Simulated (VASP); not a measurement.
VASP runs on FeNi$_{3}$ share one base input (PBE GGA, plane waves, VASP's PBE PAW potentials (set 64)) and change the settings named in each case.

POSCAR:
```
FeNi3
1.0
  3.5145000000   0.0000000000   0.0000000000
  0.0000000000   4.9702530000   0.0000000000
  0.0000000000   0.0000000000  16.2755000000
Fe Ni
3 9
direct
  0.0000000000   0.4581630000   0.3843260000
  0.0000000000   0.9581630000   0.5385580000
  0.0000000000   0.4581630000   0.6927900000
  0.5000000000   0.2081630000   0.3072100000
  0.5000000000   0.7081630000   0.3072100000
  0.0000000000   0.9581630000   0.3843260000
  0.5000000000   0.7081630000   0.4614420000
  0.5000000000   0.2081630000   0.4614420000
  0.0000000000   0.4581630000   0.5385580000
  0.5000000000   0.2081630000   0.6156740000
  0.5000000000   0.7081630000   0.6156740000
  0.0000000000   0.9581630000   0.6927900000
```

### KPOINTS
```
Automatic mesh
0
Gamma
5 3 1
0 0 0
```

### INCAR
```
! general
SYSTEM   =  FeNi3
PREC     =  Accurate
ENCUT    =  300   ! plane-wave cut-off (eV)
LREAL    =  .FALSE.
LASPH    =  .TRUE.   ! aspherical one-centre terms

! electronic loop
EDIFF    =  1E-6   ! SCF stop (eV)
NELM     =  100   ! most electronic steps
ALGO     =  Normal   ! blocked Davidson
LMAXMIX  =  4   ! l cut-off of mixed one-centre charges

! smearing
ISMEAR   =  0
SIGMA    =  0.05

! functional
GGA      =  PE   ! PBE

! spin
ISPIN    =  2   ! spin-polarised
MAGMOM   =  3*4.0 9*2.0

! ions
ISIF     =  2   ! forces and stress, cell fixed

! output
LWAVE    =  .FALSE.
LCHARG   =  .FALSE.
LORBIT   =  11   ! lm-projected
```

POTCAR, in this order: Fe Ni (PBE.64 set). Program: vasp_std.

```csv
change,E(σ→0) (eV/atom),largest force (eV/Å),moment (μB),−TS (eV)
base run,-5.8254,0.694,14.60,-0.0185
ENCUT = 120,20.3353,5.713,3.41,-0.0141
ENCUT = 150,0.1974,0.807,3.01,-0.0105
ENCUT = 180,-4.6013,1.389,14.10,-0.0155
ENCUT = 210,-5.5365,0.884,14.14,-0.0141
ENCUT = 240,-5.7619,0.667,14.38,-0.0189
ENCUT = 270,-5.8143,0.691,14.56,-0.0189
ENCUT = 345,-5.8221,0.691,14.60,___
ENCUT = 390,-5.8171,0.690,14.58,-0.0187
ENCUT = 450,-5.8158,0.690,14.58,-0.0188
ENCUT = 525,-5.8160,0.689,14.58,-0.0188
ENCUT = 600,-5.8157,0.689,14.58,-0.0188
"ISPIN removed, the spin start removed",-5.5134,1.377,-,-0.0458
```

**Question.** Complete the blanks.

**Answer.** 
- ENCUT = 345, −TS (eV): -0.0186

Energies of different potentials or functionals have different zeros.  The cell holds a wide vacuum, so values per volume refer to the whole cell.

Left out are runs that ran out of time, are held back, or changed the cell or the kind of run, fixed moments of cells without a moment, rows past the twelfth, gaps on odd meshes, pressures of charged cells and columns that move by less than the noise.

The cell is a sheet or thin cut with vacuum, built from a generated structure.
